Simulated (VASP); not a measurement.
Calculation: PBE GGA + U (Dudarev), VASP's PBE PAW potentials (set 64) (plane waves; VASP 6.6.1).

A VASP calculation is set up with these files.

KPOINTS:
```
kpoints
0
Gamma
  3 3 3
```

INCAR:
```
! general
SYSTEM   = FeBiO3
PREC     = Accurate
ENCUT    = 400
LREAL    = .FALSE.
LASPH    = .TRUE.

! electronic loop
EDIFF    = 1E-6
NELM     = 100
ALGO     = Normal
LMAXMIX  = 4

! smearing
ISMEAR   = 0
SIGMA    = 0.05

! functional
GGA      = PE

! spin
ISPIN    = 2

! DFT+U
LDAU     = .TRUE.
LDAUTYPE = 2
LDAUL    = 2 -1 -1
LDAUU    = 5.3 0 0
LDAUJ    = 0 0 0

! ions
ISIF     = 2

! output
LWAVE    = .FALSE.
LCHARG   = .FALSE.
LORBIT   = 11
```

File POSCAR:
```
FeBiO3
1.0
  2.8591620000   1.6507370000   4.7437530000
 -2.8591620000   1.6507370000   4.7437530000
  0.0000000000  -3.3014760000   4.7437530000
Fe Bi O
2 2 6
Cart
 -0.0000000000  -0.0000004467   3.1784093851
  0.0000000000  -0.0000014467  10.2940388851
 -0.0000000000  -0.0000009979   7.1004447466
  0.0000000000  -0.0000019979  14.2160742466
 -2.4265136062   0.0885116506   6.4261724390
  1.1366026699  -2.1456792444   6.4261724390
  1.2899109363   2.0571648845   6.4261724390
  1.5692510637   0.4064268845   8.7980489390
 -0.4326483938  -1.5622263494   8.7980489390
 -1.1366026699   1.1557957556   8.7980489390
```

POTCAR, in this order: Fe Bi_d O (PBE.64 set). Program: vasp_std. The INCAR's line for the spin-polarised start is left out here.

Output of the run:

**OUTCAR**
```
 ion  position               nearest neighbor table
   1  0.223  0.223  0.223-   9 1.99   8 1.99  10 1.99   5 2.21   6 2.21   7 2.21   4 3.19   3 3.40
                             3 3.40   3 3.40
   2  0.723  0.723  0.723-   5 1.99   7 1.99   6 1.99   9 2.21  10 2.21   8 2.21   3 3.19   4 3.40
                             4 3.40   4 3.40
   3  0.499  0.499  0.499-  10 2.35   8 2.35   9 2.35   6 2.52   7 2.52   5 2.52   2 3.19   1 3.40
                             1 3.40   1 3.40
   4  0.999  0.999  0.999-   6 2.35   7 2.35   5 2.35  10 2.52   8 2.52   9 2.52   1 3.19   2 3.40
                             2 3.40   2 3.40
   5  0.036  0.885  0.434-   2 1.99   1 2.21   4 2.35   3 2.52
   6  0.434  0.036  0.885-   2 1.99   1 2.21   4 2.35   3 2.52
   7  0.885  0.434  0.036-   2 1.99   1 2.21   4 2.35   3 2.52
   8  0.934  0.385  0.536-   1 1.99   2 2.21   3 2.35   4 2.52
   9  0.385  0.536  0.934-   1 1.99   2 2.21   3 2.35   4 2.52
  10  0.536  0.934  0.385-   1 1.99   2 2.21   3 2.35   4 2.52
  LATTYP: Found a trigonal (rhomboedric) cell.
 ALAT       =     5.7795270144
 COS(alpha) =     0.5105335533
 Subroutine PRICEL returns:
 Original cell was already a primitive cell.
 Subroutine GETGRP returns: Found  6 space group operations
The static configuration has the point symmetry C_3 .
 The point group associated with its full space group is C_3v.
The dynamic configuration has the point symmetry C_3 .
The overall configuration has the point symmetry C_3 .
...
```

File OSZICAR:
```
       N       E                     dE             d eps       ncg     rms          rms(c)
DAV:   1     0.100485489653E+04    0.10049E+04   -0.33262E+04  1272   0.157E+03
DAV:   2     0.108018715323E+03   -0.89684E+03   -0.83896E+03  1338   0.474E+02
DAV:   3    -0.673596741546E+02   -0.17538E+03   -0.16665E+03  1465   0.221E+02
DAV:   4    -0.794583728776E+02   -0.12099E+02   -0.11938E+02  1513   0.618E+01
DAV:   5    -0.798934634778E+02   -0.43509E+00   -0.43448E+00  1700   0.120E+01    0.365E+01
DAV:   6    -0.603974201287E+02    0.19496E+02   -0.10034E+02  2037   0.121E+02    0.539E+01
DAV:   7    -0.620905737472E+02   -0.16932E+01   -0.18822E+01  1588   0.337E+01    0.248E+01
DAV:   8    -0.618912843856E+02    0.19929E+00   -0.27044E+00  1816   0.855E+00    0.175E+01
DAV:   9    -0.617846611797E+02    0.10662E+00   -0.82439E-01  1563   0.128E+01    0.813E+00
DAV:  10    -0.618380965363E+02   -0.53435E-01   -0.15248E-01  1486   0.480E+00    0.230E+00
DAV:  11    -0.618206284129E+02    0.17468E-01   -0.63880E-02  1713   0.322E+00    0.125E+00
DAV:  12    -0.618196948685E+02    0.93354E-03   -0.43043E-02  1828   0.209E+00    0.324E-01
DAV:  13    -0.618207966339E+02   -0.11018E-02   -0.78106E-03  1529   0.464E-01    0.181E-01
DAV:  14    -0.618210523423E+02   -0.25571E-03   -0.63837E-04  1777   0.202E-01    0.120E-01
DAV:  15    -0.618210719716E+02   -0.19629E-04   -0.23917E-04  1490   0.143E-01    0.795E-02
DAV:  16    -0.618210700549E+02    0.19167E-05   -0.34700E-05  1478   0.753E-02    0.135E-02
DAV:  17    -0.618210683641E+02    0.16908E-05   -0.61499E-06  1372   0.237E-02    0.576E-03
DAV:  18    -0.618210679583E+02    0.40575E-06   -0.11555E-06   815   0.914E-03
   1 F= -.61821068E+02 E0= -.61821068E+02  d E =-.273568E-14  mag=    10.0000
```

OUTCAR:
```
------------------------ aborting loop because EDIFF is reached ----------------------------------------
  FORCE on cell =-STRESS in cart. coord.  units (eV):
  Direction    XX          YY          ZZ          XY          YZ          ZX
  --------------------------------------------------------------------------------------
  Total       -9.3243928     -9.3243896     -8.1530193      0.0000000      0.0000011     -0.0000000
  in kB     -111.2092723   -111.2092341    -97.2386476      0.0000000      0.0000137     -0.0000000
  external PRESSURE =    -106.5523847 kB  Pullay stress =       0.0000000 kB
  volume of cell :      134.34
      direct lattice vectors                 reciprocal lattice vectors
     2.859162000  1.650737000  4.743753000     0.174876415  0.100964963  0.070267866
    -2.859162000  1.650737000  4.743753000    -0.174876415  0.100964963  0.070267866
     0.000000000 -3.301476000  4.743753000     0.000000000 -0.201929925  0.070267824
  FREE ENERGIE OF THE ION-ELECTRON SYSTEM (eV)
  ---------------------------------------------------
  free  energy   TOTEN  =       -61.8210679583 eV

  energy  without entropy=      -61.8210679583  energy(sigma->0) =      -61.82106796

 total charge

# of ion       s       p       d       tot
------------------------------------------
    1        0.357   0.474   5.733   6.565
    2        0.357   0.474   5.733   6.565
    3        1.650   0.823  10.007  12.480
    4        1.650   0.823  10.007  12.480
    5        1.594   3.418   0.000   5.011
    6        1.594   3.418   0.000   5.011
    7        1.594   3.418   0.000   5.011
    8        1.594   3.418   0.000   5.011
    9        1.594   3.418   0.000   5.011
   10        1.594   3.418   0.000   5.011
--------------------------------------------------
tot         13.577  23.101  31.480  68.158

 magnetization (x)

# of ion       s       p       d       tot
------------------------------------------
    1        0.026   0.040   4.304   4.370
    2        0.026   0.040   4.304   4.370
    3        0.004   0.008   0.001   0.013
    4        0.004   0.008   0.001   0.013
    5        0.009   0.167   0.000   0.176
    6        0.009   0.167   0.000   0.176
    7        0.009   0.167   0.000   0.176
    8        0.009   0.167   0.000   0.176
    9        0.009   0.167   0.000   0.176
   10        0.009   0.167   0.000   0.176
--------------------------------------------------
tot          0.116   1.098   8.609   9.823
```
(Selected blocks of OUTCAR.)

The cell is stretched past its equilibrium volume, so part of the large negative pressure is real tension. At this cut-off the stress also carries a Pulay error, which makes the pressure more negative and pulls relaxed volumes low. It may be as large as the real tension; this run alone does not separate the two. The run has a spin-polarised start. The moments end parallel, whereas BiFeO3's ground state is antiferromagnetic. Other spin orders were not tried in this run.

The structure comes from a computed database's FeBiO3 entry; how it stands against other phases isn't given here. The cell was not relaxed at this level. The k-mesh is coarse (spacing up to 0.45 per Å, 2π included), so the numbers may not be converged in it.
